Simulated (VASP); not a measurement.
Here is the system:

```
CELL_PARAMETERS angstrom
      1.36983    -2.37262     0.00000
      1.36983     2.37262     0.00000
      0.00000     0.00000     4.42753
ATOMIC_POSITIONS crystal
  Re 0.33333 0.66667 0.25000
  Re 0.66667 0.33333 0.75000
```

Level of theory: LDA (Ceperley-Alder, Perdew-Zunger), VASP's LDA PAW potentials (set 64) (plane waves; VASP 6.6.1). Numerical set-up: 480 eV cut-off, 18×18×10 Γ-centred mesh, first-order Methfessel-Paxton smearing of 0.10 eV, potentials Re.

Each row applies one change to this cell, which was relaxed at other settings and keeps the small stress of the first row; at a fixed cut-off the stress holds a Pulay part, so it need not integrate to ΔE exactly. Stress is in GPa, positive when the cell is compressed.

```csv
change,ΔE (meV/atom),σxx,σyy,σzz,"largest shear component, with its sign (GPa)",largest force (eV/Å)
none,0.0,0.10,0.10,-0.73,0.00,0.000
isotropic strain of +0.5 %,4.2,-5.86,-5.86,-6.67,0.00,0.000
isotropic strain of -0.5 %,4.1,6.50,6.50,5.64,0.00,0.000
isotropic strain of +1.0 %,16.3,-11.40,-11.40,-12.18,0.00,0.000
isotropic strain of -1.0 %,16.9,13.38,13.38,12.48,0.00,0.000
isotropic strain of +1.5 %,35.9,-16.53,-16.53,-17.31,0.00,0.000
isotropic strain of -1.5 %,39.0,20.75,20.75,19.83,0.00,0.000
isotropic strain of +2.0 %,62.6,-21.29,-21.29,-22.07,0.00,0.000
isotropic strain of -2.0 %,70.7,28.66,28.66,27.72,0.00,0.000
isotropic strain of +2.5 %,95.9,-25.69,-25.69,-26.48,0.00,0.000
isotropic strain of -2.5 %,112.7,37.12,37.12,36.19,0.00,0.000
isotropic strain of +3.0 %,[?],[?],[?],[?],[?],[?]
isotropic strain of -3.0 %,[?],[?],[?],[?],[?],[?]
```

Question: Fill in the missing entries.

Answer: 
- isotropic strain of +3.0 %, ΔE (meV/atom): 135.6
- isotropic strain of +3.0 %, σxx: -29.75
- isotropic strain of +3.0 %, σyy: -29.75
- isotropic strain of +3.0 %, σzz: -30.56
- isotropic strain of +3.0 %, largest shear component, with its sign (GPa): 0.00
- isotropic strain of +3.0 %, largest force (eV/Å): 0.000
- isotropic strain of -3.0 %, ΔE (meV/atom): 165.4
- isotropic strain of -3.0 %, σxx: 46.17
- isotropic strain of -3.0 %, σyy: 46.17
- isotropic strain of -3.0 %, σzz: 45.28
- isotropic strain of -3.0 %, largest shear component, with its sign (GPa): 0.00
- isotropic strain of -3.0 %, largest force (eV/Å): 0.000

Failed runs are left out, and for metals the shear rows, which the mesh's noise covers.

The compound is Re in the hcp structure.
